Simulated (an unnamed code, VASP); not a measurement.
# Ti9Al44O84 (glassy 29TiO2-71Al2O3 (mol %)) in two plane-wave programs, part 2 of 2

One calculation is typed for both programs; each brings its own data sets. How far apart do they land? Of the first pair: The structure shown is the start of the unnamed-code relaxation below; VASP solves that cell, so the two are compared at the walk's first step.

VASP 6.6.1 and the unnamed code.

So far. Step 3 (VASP: single point, PBE, start cell, pair 1): The run ends at a pressure of -1.61 GPa, with forces up to 0.26 eV/Å.

## (6) VASP: single point, PBE, relaxed atoms in a fixed cell, pair 2

Level of this step: PBE, no spin polarisation; plane waves and PAW (Ti_sv, Al, O) (VASP).

The same cell, functional and mesh now go to VASP, with its own data sets.

INCAR reads:

```
SYSTEM = Ti9Al44O84
PREC = Accurate
ENCUT = 600
EDIFF = 1E-06
NELM = 120
ISMEAR = 0
SIGMA = 0.01
LREAL = Auto
ALGO = Normal
GGA = PE
NBANDS = 467
LASPH = .TRUE.
LORBIT = 11
LWAVE = .FALSE.
LCHARG = .FALSE.
ISIF = 2
GGA_COMPAT = .FALSE.
EFERMI = MIDGAP
```

POSCAR reads:

```
Ti9Al44O84
1.0
   11.9165300000      0.0413600000      0.0571800000
    0.0417700000     11.6059600000      0.2042200000
    0.0577500000      0.2042200000     11.5006700000
Ti Al O
9 44 84
Direct
    0.3677700000      0.7347800000      0.8339600000
    0.0702800000      0.9158700000      0.3763100000
    0.3913800000      0.2080900000      0.4006500000
    0.7969000000      0.5794300000      0.2049500000
    0.0298000000      0.5070600000      0.6415200000
    0.0007800000      0.8164600000      0.8794100000
    0.5922800000      0.2460200000      0.9776700000
    0.4250100000      0.7981700000      0.3788200000
    0.3751200000      0.3755600000      0.6646100000
    0.3450100000      0.9681400000      0.9724600000
    0.8465500000      0.2917900000      0.2950600000
    0.0069500000      0.4640000000      0.1331300000
    0.8628700000      0.2844400000      0.0571300000
    0.6867900000      0.8330700000      0.2801500000
    0.3883900000      0.9905500000      0.1934900000
    0.1134500000      0.2954200000      0.7609800000
    0.0592000000      0.7223900000      0.1584500000
    0.1553200000      0.3333800000      0.0305600000
    0.8340300000      0.7155100000      0.6867300000
    0.5902700000      0.8972900000      0.7353300000
    0.3622600000      0.2624900000      0.1461400000
    0.2522500000      0.5229400000      0.1994300000
    0.8326400000      0.9209900000      0.5093100000
    0.7689200000      0.0695300000      0.6722400000
    0.1348100000      0.7892200000      0.6497700000
    0.6969500000      0.1070600000      0.1609900000
    0.3436000000      0.2243300000      0.8650500000
    0.3953600000      0.4598500000      0.9528200000
    0.9524000000      0.1393300000      0.4418400000
    0.5355000000      0.6244800000      0.2060800000
[... 101 atom lines left out ...]
    0.0066700000      0.3257200000      0.0603900000
    0.6936000000      0.3400800000      0.3289800000
    0.7243800000      0.8274900000      0.4296300000
    0.7251200000      0.3394300000      0.0143400000
    0.7746800000      0.5521800000      0.3599400000
    0.8909900000      0.7991800000      0.5785500000
```

KPOINTS reads:

```
Automatic mesh
0
Gamma
1 1 1
0 0 0
```

The projector-augmented-wave data sets are Ti_sv, Al and O (PBE family, release 64).

The run is started by

```console
> export OMP_NUM_THREADS=3
> mpirun -np 1 vasp_gam
```

Log:

```text
[... set-up lines as in an earlier step ...]
 entering main loop
       N       E                     dE             d eps       ncg     rms          rms(c)
DAV:   1     0.955857953299E+04    0.95586E+04   -0.45687E+05   934   0.187E+03
DAV:   2     0.221765150079E+03   -0.93368E+04   -0.87040E+04  1086   0.475E+02
DAV:   3    -0.114797078527E+04   -0.13697E+04   -0.13449E+04  1065   0.191E+02
DAV:   4    -0.123565401639E+04   -0.87683E+02   -0.87262E+02  1292   0.497E+01
[...]
DAV:  18    -0.104377025569E+04   -0.10882E-04   -0.69515E-05  1276   0.198E-02    0.170E-02
DAV:  19    -0.104377025635E+04   -0.65606E-06   -0.20935E-05  1044   0.980E-03    0.894E-03
DAV:  20    -0.104377025675E+04   -0.40208E-06   -0.66716E-06  1012   0.617E-03
   1 F= -.10437703E+04 E0= -.10437703E+04  d E =0.000000E+00
```

From OUTCAR (step 6):

```text
  Total      -18.6499370     -9.5616286     -6.4711926      0.0376146      0.2026591      1.4422373
  in kB      -18.7925311     -9.6347351     -6.5206702      0.0379022      0.2042086      1.4532644
[...]
5.68364     11.05253      4.79108         0.038922      0.089843      0.010660
      5.05686      2.68400      0.09816        -0.045384      0.009038      0.001551
      9.83522      2.25773      2.15513        -0.000060      0.008213      0.000107
      6.39044      5.20485      8.15148         0.022652      0.008103      0.012250
      0.35740      9.34353      0.50384         0.028438     -0.029987      0.121066
      1.62836      0.42714      3.35505         0.042042      0.054597     -0.061514
      1.17983      5.48138      5.70859         0.011624     -0.018097     -0.036073
      5.92464     11.55394      7.69237         0.001869     -0.001963     -0.004692
      9.32212      6.68362      0.36917        -0.000612     -0.026284      0.011578
     11.70211      4.25432      8.21282        -0.007191     -0.028408      0.014630
      1.49647      5.15003      2.77764        -0.008831      0.001729     -0.007379
      0.58538      0.99186      0.53527         0.016523      0.011658     -0.008304
      3.51186      9.10746      8.22220        -0.071727      0.008283     -0.072820
[...]
-----------------------------------------------------------------------------------
    total drift:                               -0.006865     -0.002956      0.002486

  FREE ENERGIE OF THE ION-ELECTRON SYSTEM (eV)
  ---------------------------------------------------
  free  energy   TOTEN  =     -1043.7702567528 eV

  energy  without entropy=    -1043.7702567528  energy(sigma->0) =    -1043.77025675

[... 1 part as in an earlier step ...]

[... 1 further part left out ...]
[key lines of the parts left out:]
E-fermi :   4.6635
```

The run ends at a pressure of -1.16 GPa, with forces up to 0.14 eV/Å.

## (7) Side by side

What differs besides the data sets and the points named for the pairs above, as far as they apply: the cutoff is 420 eV in the unnamed code and 600 eV in VASP (PREC = Accurate, projectors in real space). Total energies have different zeros and are not compared.

Compared:

```
              quantity  unnamed  VASP  difference
        pressure (GPa)   -0.99  -1.16       +0.18
gap on the k mesh (eV)   2.095  2.067      +0.028
```

Forces on 7 of the 137 atoms, those with the largest forces and the largest differences (eV/Å; atoms numbered as in POSCAR):

```
atom         unnamed x, y, z            VASP x, y, z
 Ti3   0.004, -0.027, -0.013    0.040, 0.023, -0.108
 Ti7    -0.003, 0.006, 0.017   -0.011, -0.017, 0.123
 O66    -0.012, 0.024, 0.017    -0.040, 0.105, 0.016
 O69  -0.007, -0.005, -0.005  -0.008, -0.003, -0.145
 O77    0.007, -0.011, 0.007    0.028, -0.030, 0.121
 O89   0.008, -0.003, -0.011   -0.016, -0.078, 0.089
O124  -0.001, -0.009, -0.002    -0.099, 0.050, 0.025
```

The forces differ by 24 meV/Å r.m.s., which is 89.6 % of the r.m.s. force of 0.027 eV/Å (both taken over all components). A gap on the mesh is an upper bound, since the band edges may lie between its points.

## (8) Outcome

```json
{
  "r.m.s. force difference (single point, PBE, start cell, pair 1)": "25 meV/Å",
  "r.m.s. force difference (single point, PBE, relaxed atoms in a fixed cell, pair 2)": "24 meV/Å"
}
```

**Reading.** The r.m.s. force difference is 25 meV/Å (single point, PBE, start cell, pair 1), beyond the 12 meV/Å picked in this series as the mark of a large difference. What causes the difference of the single point, PBE, start cell, pair 1 pair stays open here. What causes the difference of the single point, PBE, relaxed atoms in a fixed cell, pair 2 pair stays open here. Such differences can come from data sets, numerical settings and the points named under the comparisons, not from the functional's error against experiment.

[Lines on the potential files, build, host, timing and source positions are cut from VASP's logs without a mark.]

[Logs are printed without paths, hosts, clocks, repeated set-up lines and the standing remarks that a program may print on its own settings, such as how far it seeks lower states.]

[Hosts, paths, dates, database ids (printed as entryN), source tags and the programs' standing remarks are cut or masked in the printed files.]

[VASP runs that did not converge can be left out without a line of their own.]
